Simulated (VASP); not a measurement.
Method: vdW-DF2, VASP's PBE PAW potentials (set 64) (plane waves; VASP).

A VASP calculation is set up with these files.

### INCAR
```
! general
SYSTEM    =  Rb
PREC      =  Accurate
ENCUT     =  520
LREAL     =  .False.
LASPH     =  .True.

! electronic loop
EDIFF     =  1E-6
NELM      =  100
ALGO      =  Normal
LMAXMIX   =  4

! smearing
ISMEAR    =  1
SIGMA     =  0.1

! functional
GGA       =  ML
LUSE_VDW  =  .True.
AGGAC     =  0.0
ZAB_VDW   =  -1.8867

! ions
IBRION    =  2
NSW       =  60
ISIF      =  3
EDIFFG    =  -0.01

! output
LWAVE     =  .False.
LCHARG    =  .False.
```

**POSCAR**
```
Rb
1
   -2.7788144415     2.7788144415     2.7788144415
    2.7788144415    -2.7788144415     2.7788144415
    2.7788144415     2.7788144415    -2.7788144415
Rb
1
Direct
  0.0000000000   0.0000000000   0.0000000000
```

**KPOINTS**
```
kpoints
0
Gamma
8 8 8
```

POTCAR, in this order: Rb_sv (PBE.64 set). Program: vasp_std.

Output of the run:

### OSZICAR
```
       N       E                     dE             d eps       ncg     rms          rms(c)
DAV:   1     0.538259834519E+02    0.53826E+02   -0.34545E+03   464   0.841E+02
DAV:   2     0.421064570951E+01   -0.49615E+02   -0.49223E+02   528   0.139E+02
DAV:   3     0.115574135777E+01   -0.30549E+01   -0.30543E+01   560   0.411E+01
DAV:   4     0.105781428826E+01   -0.97927E-01   -0.95867E-01   808   0.623E+00
DAV:   5     0.105709063482E+01   -0.72365E-03   -0.72363E-03   648   0.397E-01    0.906E-01
DAV:   6     0.105981461856E+01    0.27240E-02   -0.46995E-03   680   0.541E-01    0.562E-01
DAV:   7     0.106058364332E+01    0.76902E-03   -0.57698E-03   648   0.581E-01    0.929E-02
DAV:   8     0.106050779499E+01   -0.75848E-04   -0.39636E-04   680   0.166E-01    0.154E-02
DAV:   9     0.106047242938E+01   -0.35366E-04   -0.52990E-05   624   0.478E-02    0.526E-03
DAV:  10     0.106044699866E+01   -0.25431E-04   -0.86276E-05   560   0.583E-02    0.268E-03
DAV:  11     0.106044317895E+01   -0.38197E-05   -0.16074E-05   640   0.274E-02    0.811E-04
DAV:  12     0.106044275355E+01   -0.42540E-06   -0.25816E-06   672   0.107E-02
   1 F= 0.10604428E+01 E0= 0.10610417E+01  d E =0.106044E+01
```

File OUTCAR:
```
------------------------ aborting loop because EDIFF is reached ----------------------------------------
  FORCE on cell =-STRESS in cart. coord.  units (eV):
  Direction    XX          YY          ZZ          XY          YZ          ZX
  --------------------------------------------------------------------------------------
  Total       -0.0063943     -0.0063943     -0.0063943     -0.0000000      0.0000000     -0.0000000
  in kB       -0.1193626     -0.1193626     -0.1193626     -0.0000000      0.0000000     -0.0000000
  external PRESSURE =      -0.1193626 kB  Pullay stress =       0.0000000 kB
  volume of cell :       85.83
      direct lattice vectors                 reciprocal lattice vectors
    -2.778814441  2.778814441  2.778814441     0.000000000  0.179932849  0.179932849
     2.778814441 -2.778814441  2.778814441     0.179932849  0.000000000  0.179932849
     2.778814441  2.778814441 -2.778814441     0.179932849  0.179932849  0.000000000
 POSITION                                       TOTAL-FORCE (eV/Angst)
 -----------------------------------------------------------------------------------
      0.00000      0.00000      0.00000         0.000000      0.000000     -0.000000
 -----------------------------------------------------------------------------------
    total drift:                               -0.000000      0.000000      0.000000
  FREE ENERGIE OF THE ION-ELECTRON SYSTEM (eV)
  ---------------------------------------------------
  free  energy   TOTEN  =         1.0604427535 eV

  energy  without entropy=        1.0622394469  energy(sigma->0) =        1.06104165

 reached required accuracy - stopping structural energy minimisation
```
(Selected blocks of OUTCAR.)

OUTCAR:
```
 val. band max:        0.0479281362   @ k =   0.2500   0.2500   0.0000

 cond. band min:       0.1171723448   @ k =   0.3750   0.1250   0.0000


 Fermi energy:         0.0871415833

 k-point     1 :       0.0000    0.0000    0.0000
  band No.  band energies     occupation
      1     -28.9297      2.00000
      2     -12.9036      2.00000
      3     -12.9036      2.00000
      4     -12.9036      2.00000
      5      -2.0116      2.00000
      6       3.5691      0.00000
      7       3.5691      0.00000
      8       3.5691      0.00000

 k-point     2 :       0.1250    0.0000    0.0000
  band No.  band energies     occupation
      1     -28.9289      2.00000
      2     -12.9219      2.00000
      3     -12.9096      2.00000
      4     -12.9037      2.00000
      5      -1.8149      2.00000
      6       3.3126      0.00000
      7       3.3543      0.00000
      8       3.7525      0.00000

 k-point     3 :       0.2500    0.0000    0.0000
  band No.  band energies     occupation
      1     -28.9269      2.00000
      2     -12.9653      2.00000
      3     -12.9240      2.00000
      4     -12.9037      2.00000
      5      -1.2570      2.00000
      6       2.5161      0.00000
      7       2.9545      0.00000
      8       4.2892      0.00000

 k-point     4 :       0.3750    0.0000    0.0000
  band No.  band energies     occupation
      1     -28.9249      2.00000
      2     -13.0077      2.00000
      3     -12.9382      2.00000
      4     -12.9037      2.00000
      5      -0.4445      2.00000
      6       1.6534     -0.00000
      7       2.6471      0.00000
      8       4.3351      0.00000

 k-point     5 :       0.5000    0.0000    0.0000
  band No.  band energies     occupation
      1     -28.9241      2.00000
      2     -13.0250      2.00000
      3     -12.9441      2.00000
      4     -12.9037      2.00000
      5       0.2096     -0.07092
      6       1.0313     -0.00000
      7       2.5365      0.00000
...
```

The compound is Rb in the bcc structure. It was relaxed first. The start is the result of an earlier pass.
